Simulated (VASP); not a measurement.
Level of theory: PBE GGA with D3 dispersion (Becke-Johnson damping), VASP's PBE PAW potentials (set 64) (plane waves; VASP).

VASP ran on this input.

**KPOINTS**
```
Automatic mesh
0
Gamma
4 4 1
0 0 0
```

File POSCAR:
```
Ir slab of BN/Ir
1
    7.5120010000     0.0000000000     0.0000000000
   -3.7560000000     6.5055830000     0.0000000000
    0.0000000000     0.0000000000    21.6510750000
Ir
28
Direct
  0.0000000000   0.0000000000   0.3517623336
  0.2380950000   0.0476190000   0.4504984581
  0.1904760000   0.2380950000   0.5495015419
  0.0000000000   0.0000000000   0.6482376664
  0.1428570000   0.4285710000   0.3517623336
  0.3809520000   0.4761900000   0.4504984581
  0.3333330000   0.6666670000   0.5495015419
  0.1428570000   0.4285710000   0.6482376664
  0.2857140000   0.8571430000   0.3517623336
  0.5238100000   0.9047620000   0.4504984581
  0.4761900000   0.0952380000   0.5495015419
  0.2857140000   0.8571430000   0.6482376664
  0.4285710000   0.2857140000   0.3517623336
  0.6666670000   0.3333330000   0.4504984581
  0.6190480000   0.5238100000   0.5495015419
  0.4285710000   0.2857140000   0.6482376664
  0.5714290000   0.7142860000   0.3517623336
  0.8095240000   0.7619050000   0.4504984581
  0.7619050000   0.9523810000   0.5495015419
  0.5714290000   0.7142860000   0.6482376664
  0.7142860000   0.1428570000   0.3517623336
  0.9523810000   0.1904760000   0.4504984581
  0.9047620000   0.3809520000   0.5495015419
  0.7142860000   0.1428570000   0.6482376664
  0.8571430000   0.5714290000   0.3517623336
  0.0952380000   0.6190480000   0.4504984581
  0.0476190000   0.8095240000   0.5495015419
  0.8571430000   0.5714290000   0.6482376664
```

### INCAR
```
# general
SYSTEM  = Ir slab of BN/Ir
PREC    = Normal
ENCUT   = 450
LREAL   = Auto
LASPH   = T   # aspherical one-centre terms
SYMPREC = 1E-4

# electronic loop
EDIFF   = 1E-6   # SCF stop (eV)
NELM    = 100   # most electronic steps
NELMIN  = 4
ALGO    = Normal   # blocked Davidson
LMAXMIX = 6   # l cut-off of mixed one-centre charges

# smearing
ISMEAR  = 1
SIGMA   = 0.1

# functional
GGA     = PE
IVDW    = 12   # D3, Becke-Johnson

# output
LWAVE   = F
LCHARG  = F
LORBIT  = 11   # lm-projected
LVHAR   = T

# other
LDIPOL  = T
IDIPOL  = 3
DIPOL   = 0.5 0.5 0.5
```

POTCAR, in this order: Ir (PBE.64 set). Program: vasp_std. Read from the step before: WAVECAR.

The resulting files:

**OUTCAR**
```
 ion  position               nearest neighbor table
   1  0.000  0.000  0.352-  22 2.69  18 2.69   2 2.69   5 2.84  25 2.84   9 2.84  21 2.84  13 2.84
                            17 2.84
   2  0.238  0.048  0.450-   9 2.69  13 2.69   1 2.69   3 2.70  27 2.70  11 2.70  26 2.84   6 2.84
                            22 2.84  18 2.84  14 2.84  10 2.84
   3  0.190  0.238  0.550-   8 2.69   4 2.69  16 2.69   2 2.70   6 2.70  22 2.70  27 2.84  23 2.84
                            11 2.84  19 2.84   7 2.84  15 2.84
   4  0.000  0.000  0.648-  27 2.69   3 2.69  19 2.69   8 2.84  28 2.84  12 2.84  24 2.84  20 2.84
                            16 2.84
   5  0.143  0.429  0.352-  22 2.69   6 2.69  26 2.69   1 2.84  13 2.84  21 2.84  25 2.84   9 2.84
                            17 2.84
   6  0.381  0.476  0.450-  13 2.69   5 2.69  17 2.69   3 2.70  15 2.70   7 2.70   2 2.84  22 2.84
                            10 2.84  26 2.84  14 2.84  18 2.84
   7  0.333  0.667  0.550-  12 2.69   8 2.69  20 2.69  26 2.70  10 2.70   6 2.70  11 2.84  27 2.84
                            23 2.84  19 2.84   3 2.84  15 2.84
   8  0.143  0.429  0.648-   3 2.69  23 2.69   7 2.69   4 2.84  16 2.84  24 2.84  28 2.84  12 2.84
                            20 2.84
   9  0.286  0.857  0.352-   2 2.69  26 2.69  10 2.69  13 2.84   1 2.84  25 2.84  21 2.84   5 2.84
                            17 2.84
  10  0.524  0.905  0.450-  17 2.69  21 2.69   9 2.69  19 2.70   7 2.70  11 2.70  14 2.84  18 2.84
                            22 2.84   6 2.84  26 2.84   2 2.84
  11  0.476  0.095  0.550-  16 2.69  12 2.69  24 2.69   2 2.70  14 2.70  10 2.70   7 2.84   3 2.84
                            27 2.84  15 2.84  23 2.84  19 2.84
  12  0.286  0.857  0.648-   7 2.69  11 2.69  27 2.69  16 2.84   4 2.84  28 2.84  24 2.84   8 2.84
                            20 2.84
  13  0.429  0.286  0.352-   6 2.69   2 2.69  14 2.69   9 2.84   5 2.84   1 2.84  17 2.84  21 2.84
                            25 2.84
  14  0.667  0.333  0.450-  21 2.69  25 2.69  13 2.69  23 2.70  11 2.70  15 2.70  10 2.84  22 2.84
                            26 2.84   2 2.84  18 2.84   6 2.84
  15  0.619  0.524  0.550-  20 2.69  28 2.69  16 2.69  18 2.70   6 2.70  14 2.70  19 2.84  27 2.84
                            11 2.84  23 2.84   7 2.84   3 2.84
  16  0.429  0.286  0.648-  11 2.69   3 2.69  15 2.69  12 2.84   8 2.84   4 2.84  20 2.84  24 2.84
                            28 2.84
  17  0.571  0.714  0.352-  10 2.69  18 2.69   6 2.69  21 2.84  25 2.84   1 2.84  13 2.84   9 2.84
                             5 2.84
  18  0.810  0.762  0.450-  25 2.69   1 2.69  17 2.69  19 2.70  15 2.70  27 2.70  22 2.84  26 2.84
                            10 2.84   2 2.84  14 2.84   6 2.84
  19  0.762  0.952  0.550-  24 2.69  20 2.69   4 2.69  18 2.70  22 2.70  10 2.70  23 2.84  15 2.84
                            27 2.84   3 2.84   7 2.84  11 2.84
  20  0.571  0.714  0.648-  15 2.69  19 2.69   7 2.69  24 2.84  28 2.84   4 2.84  16 2.84  12 2.84
                             8 2.84
  21  0.714  0.143  0.352-  14 2.69  10 2.69  22 2.69  17 2.84   1 2.84   5 2.84   9 2.84  25 2.84
                            13 2.84
  22  0.952  0.190  0.450-   1 2.69   5 2.69  21 2.69  23 2.70  19 2.70   3 2.70  18 2.84   2 2.84
                            14 2.84   6 2.84  10 2.84  26 2.84
  23  0.905  0.381  0.550-  24 2.69   8 2.69  28 2.69  22 2.70  14 2.70  26 2.70  19 2.84   3 2.84
                             7 2.84  15 2.84  11 2.84  27 2.84
  24  0.714  0.143  0.648-  19 2.69  23 2.69  11 2.69  20 2.84   4 2.84   8 2.84  12 2.84  28 2.84
                            16 2.84
  25  0.857  0.571  0.352-  18 2.69  26 2.69  14 2.69   1 2.84  17 2.84   9 2.84   5 2.84  21 2.84
                            13 2.84
  26  0.095  0.619  0.450-   9 2.69  25 2.69   5 2.69  27 2.70   7 2.70  23 2.70   2 2.84  18 2.84
                            14 2.84   6 2.84  10 2.84  22 2.84
  27  0.048  0.810  0.550-   4 2.69  28 2.69  12 2.69  26 2.70   2 2.70  18 2.70   3 2.84  19 2.84
                             7 2.84  15 2.84  11 2.84  23 2.84
  28  0.857  0.571  0.648-  27 2.69  15 2.69  23 2.69   4 2.84  20 2.84  12 2.84   8 2.84  24 2.84
                            16 2.84
  LATTYP: Found a hexagonal cell.
 ALAT       =     7.5120010000
 C/A-ratio  =     2.8821980987
 Subroutine PRICEL returns following result:
  LATTYP: Found a hexagonal cell.
 ALAT       =     2.8392663252
 C/A-ratio  =     7.6255879232
 Subroutine GETGRP returns: Found  6 space group operations
The static configuration has the point symmetry S_6 .
The dynamic configuration has the point symmetry S_6 .
 Subroutine INISYM returns: Found  6 space group operations
 Subroutine IBZKPT returns following result:
 Found      4 irreducible k-points:

 Following reciprocal coordinates:
            Coordinates               Weight
  0.000000  0.000000  0.000000      1.000000
  0.250000  0.000000  0.000000      6.000000
...
```

**OSZICAR**
```
       N       E                     dE             d eps       ncg     rms          rms(c)
DAV:   1    -0.231158668424E+03   -0.23116E+03   -0.33904E-04  2016   0.777E-02    0.780E-02
DAV:   2    -0.231159599526E+03   -0.93110E-03   -0.30000E-03  2280   0.330E-01    0.296E-01
DAV:   3    -0.231158555829E+03    0.10437E-02   -0.15336E-03  2320   0.254E-01    0.157E-02
DAV:   4    -0.231158561347E+03   -0.55181E-05   -0.80296E-05  1768   0.257E-02    0.930E-03
DAV:   5    -0.231158561239E+03    0.10796E-06   -0.28169E-06   993   0.847E-03
   1 F= -.24523903E+03 E0= -.24523397E+03  d E =-.151845E-01
```

OUTCAR:
```
------------------------ aborting loop because EDIFF is reached ----------------------------------------
 Edisp (eV)  -14.08047
  FORCE on cell =-STRESS in cart. coord.  units (eV):
  Direction    XX          YY          ZZ          XY          YZ          ZX
  --------------------------------------------------------------------------------------
  Total     -93.60858   -93.60856    -1.23251    -0.00001     0.00000     0.00000
  in kB    -141.74408  -141.74405    -1.86629    -0.00001     0.00000     0.00000
  external pressure =      -95.12 kB  Pullay stress =        0.00 kB
  volume of cell :     1058.09
      direct lattice vectors                 reciprocal lattice vectors
     7.512001000  0.000000000  0.000000000     0.133120323  0.076857052  0.000000000
    -3.756000000  6.505583000  0.000000000     0.000000000  0.153714125  0.000000000
     0.000000000  0.000000000 21.651075000     0.000000000  0.000000000  0.046187083
 POSITION                                       TOTAL-FORCE (eV/Angst)
 -----------------------------------------------------------------------------------
      0.00000      0.00000      7.61603         0.000000      0.000000      0.023483
      1.60971      0.30979      9.75378        -0.000000      0.000000     -0.014064
      0.53657      1.54895     11.89730         0.000000     -0.000000      0.014064
      0.00000      0.00000     14.03504        -0.000000      0.000000     -0.023483
     -0.53657      2.78810      7.61603        -0.000000     -0.000000      0.023483
      1.07314      3.09789      9.75378        -0.000000      0.000000     -0.014064
     -0.00000      4.33706     11.89730        -0.000000     -0.000000      0.014064
     -0.53657      2.78810     14.03504         0.000000      0.000000     -0.023483
     -1.07315      5.57621      7.61603        -0.000000     -0.000000      0.023483
      0.53658      5.88600      9.75378         0.000000     -0.000000     -0.014064
      3.21943      0.61958     11.89730         0.000000     -0.000000      0.014064
     -1.07315      5.57621     14.03504         0.000000      0.000000     -0.023483
      2.14628      1.85874      7.61603         0.000000     -0.000000      0.023483
      3.75600      2.16853      9.75378        -0.000000     -0.000000     -0.014064
      2.68286      3.40769     11.89730         0.000000      0.000000      0.014064
      2.14628      1.85874     14.03504        -0.000000      0.000000     -0.023483
      1.60972      4.64685      7.61603        -0.000000      0.000000      0.023483
      3.21943      4.95664      9.75378        -0.000000      0.000000     -0.014064
      2.14629      6.19579     11.89730         0.000000      0.000000      0.014064
      1.60972      4.64685     14.03504         0.000000      0.000000     -0.023483
      4.82915      0.92937      7.61603        -0.000000     -0.000000      0.023483
      6.43886      1.23916      9.75378         0.000000      0.000000     -0.014064
      5.36572      2.47831     11.89730         0.000000     -0.000000      0.014064
      4.82915      0.92937     14.03504        -0.000000      0.000000     -0.023483
      4.29257      3.71748      7.61603         0.000000     -0.000000      0.023483
     -1.60972      4.02727      9.75378        -0.000000      0.000000     -0.014064
     -2.68286      5.26643     11.89730         0.000000      0.000000      0.014064
      4.29257      3.71748     14.03504         0.000000     -0.000000     -0.023483
 -----------------------------------------------------------------------------------
    total drift:                               -0.000000      0.000000     -0.000000
  FREE ENERGIE OF THE ION-ELECTRON SYSTEM (eV)
  ---------------------------------------------------
  free  energy   TOTEN  =      -245.2390281786 eV

  energy  without entropy=     -245.2238436807  energy(sigma->0) =     -245.23396668

 total charge

# of ion       s       p       d       tot
------------------------------------------
    1        0.631   0.484   6.863   7.979
    2        0.640   0.665   6.890   8.195
    3        0.640   0.665   6.890   8.195
    4        0.631   0.484   6.863   7.979
    5        0.631   0.484   6.863   7.979
    6        0.640   0.665   6.890   8.195
    7        0.640   0.665   6.890   8.195
    8        0.631   0.484   6.863   7.979
    9        0.631   0.484   6.863   7.979
   10        0.640   0.665   6.890   8.195
   11        0.640   0.665   6.890   8.195
   12        0.631   0.484   6.863   7.979
   13        0.631   0.484   6.863   7.979
   14        0.640   0.665   6.890   8.195
   15        0.640   0.665   6.890   8.195
   16        0.631   0.484   6.863   7.979
   17        0.631   0.484   6.863   7.979
   18        0.640   0.665   6.890   8.195
   19        0.640   0.665   6.890   8.195
   20        0.631   0.484   6.863   7.979
   21        0.631   0.484   6.863   7.979
   22        0.640   0.665   6.890   8.195
   23        0.640   0.665   6.890   8.195
   24        0.631   0.484   6.863   7.979
   25        0.631   0.484   6.863   7.979
   26        0.640   0.665   6.890   8.195
   27        0.640   0.665   6.890   8.195
   28        0.631   0.484   6.863   7.979
--------------------------------------------------
tot         17.791  16.093 192.543 226.427
```
(Selected blocks of OUTCAR.)

### OUTCAR
```
 val. band max:        0.4043461318   @ k =   0.2500   0.0000   0.0000

 cond. band min:       0.4647606254   @ k =   0.2500   0.0000   0.0000


 Fermi energy:         0.4549002097

 k-point     1 :       0.0000    0.0000    0.0000
  band No.  band energies     occupation
      1      -9.4369      2.00000
      2      -7.8556      2.00000
      3      -6.6214      2.00000
      4      -6.5104      2.00000
      5      -6.3364      2.00000
      6      -6.3364      2.00000
      7      -6.3363      2.00000
      8      -6.3362      2.00000
      9      -6.3362      2.00000
     10      -6.3362      2.00000
     11      -5.8841      2.00000
     12      -5.8840      2.00000
     13      -5.8840      2.00000
     14      -5.8840      2.00000
     15      -5.8839      2.00000
     16      -5.8839      2.00000
     17      -5.3691      2.00000
     18      -5.3691      2.00000
     19      -5.3690      2.00000
     20      -5.3690      2.00000
     21      -5.3690      2.00000
     22      -5.3689      2.00000
     23      -5.1432      2.00000
     24      -5.1432      2.00000
     25      -5.1432      2.00000
     26      -5.1432      2.00000
     27      -5.1432      2.00000
     28      -5.1431      2.00000
     29      -4.4810      2.00000
     30      -4.4810      2.00000
     31      -4.4810      2.00000
     32      -4.4810      2.00000
     33      -4.4810      2.00000
     34      -4.4810      2.00000
     35      -4.2906      2.00000
     36      -4.2906      2.00000
     37      -4.2906      2.00000
     38      -4.2906      2.00000
     39      -4.2906      2.00000
     40      -4.2905      2.00000
     41      -3.8124      2.00000
     42      -3.8124      2.00000
     43      -3.8124      2.00000
     44      -3.8124      2.00000
     45      -3.8124      2.00000
     46      -3.8124      2.00000
     47      -3.5241      2.00000
     48      -3.5241      2.00000
     49      -3.5241      2.00000
     50      -3.5241      2.00000
     51      -3.5241      2.00000
...
```

Unless said otherwise, spin-orbit coupling is left out, though it shifts the bands of the heavy elements here.

The cell is a thin slab with vacuum, built from Ir (fcc) and stretched in plane to match BN for a BN/Ir contact. Its in-plane neighbours are therefore 2.84 Å apart, and a large in-plane stress remains, so its energy and levels aren't those of an unstrained Ir surface.
